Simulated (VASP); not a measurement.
Method: r2SCAN meta-GGA, VASP's PBE PAW potentials (set 64) (plane waves; VASP).

A VASP calculation is set up with these files.

**KPOINTS**
```
Automatic mesh
0
Gamma
6 6 4
0 0 0
```

**POSCAR**
```
PtS
1
    3.4738315008     0.0000000000     0.0000000000
   -0.0000000000     3.4738315008     0.0000000000
    0.0000000000     0.0000000000     6.0634293834
Pt S
2 2
Direct
  0.5000000000   0.0000000000   0.5000000000
  0.0000000000   0.5000000000   0.0000000000
  0.0000000000   0.0000000000   0.7500000000
  0.0000000000   0.0000000000   0.2500000000
```

INCAR:
```
# general
SYSTEM =PtS
PREC   =Accurate
ENCUT  =400
LREAL  =.False.
LASPH  =.True.

# electronic loop
EDIFF  =1E-6
NELM   =100
ALGO   =Normal
LMAXMIX=6
LMIXTAU=.True.

# smearing
ISMEAR =0
SIGMA  =0.05

# functional
METAGGA=R2SCAN

# ions
IBRION =2
NSW    =60
ISIF   =3
EDIFFG =-0.02

# output
LWAVE  =.False.
LCHARG =.False.
```

POTCAR, in this order: Pt S (PBE.64 set). Program: vasp_std.

Energy and stress use the plane-wave basis of the starting cell. Unless said otherwise, spin-orbit coupling is left out, though it shifts the bands of the heavy elements here.

### Question
Estimate the energy per atom (σ→0), volume per atom, band gap (on the k-mesh).

### Answer

```
Quantity                            Value
------------------------  ---------------
energy per atom (σ→0)     -30.291 eV/atom
band gap (on the k-mesh)          0.69 eV
volume per atom            18.67 Å^3/atom
```

OSZICAR:
```
...
DAV:   6    -0.121164497980E+03   -0.66892E-02   -0.61284E-03  1208   0.681E-01    0.923E-02
DAV:   7    -0.121165108538E+03   -0.61056E-03   -0.10747E-03  1220   0.309E-01    0.388E-02
DAV:   8    -0.121165593738E+03   -0.48520E-03   -0.11043E-04  1308   0.109E-01    0.222E-02
DAV:   9    -0.121165662476E+03   -0.68739E-04   -0.56219E-05  1352   0.527E-02    0.762E-03
DAV:  10    -0.121165675128E+03   -0.12652E-04   -0.47095E-06  1344   0.181E-02    0.682E-03
DAV:  11    -0.121165676836E+03   -0.17075E-05   -0.39491E-07   668   0.609E-03    0.912E-03
DAV:  12    -0.121165677157E+03   -0.32122E-06   -0.25935E-07   632   0.418E-03
   3 F= -.12116568E+03 E0= -.12116568E+03  d E =-.160872E-01
```

The structure comes from a computed database's PtS entry (P4_2/mmc). This run relaxes it. Symmetry was kept, so distortions that lower it aren't found.
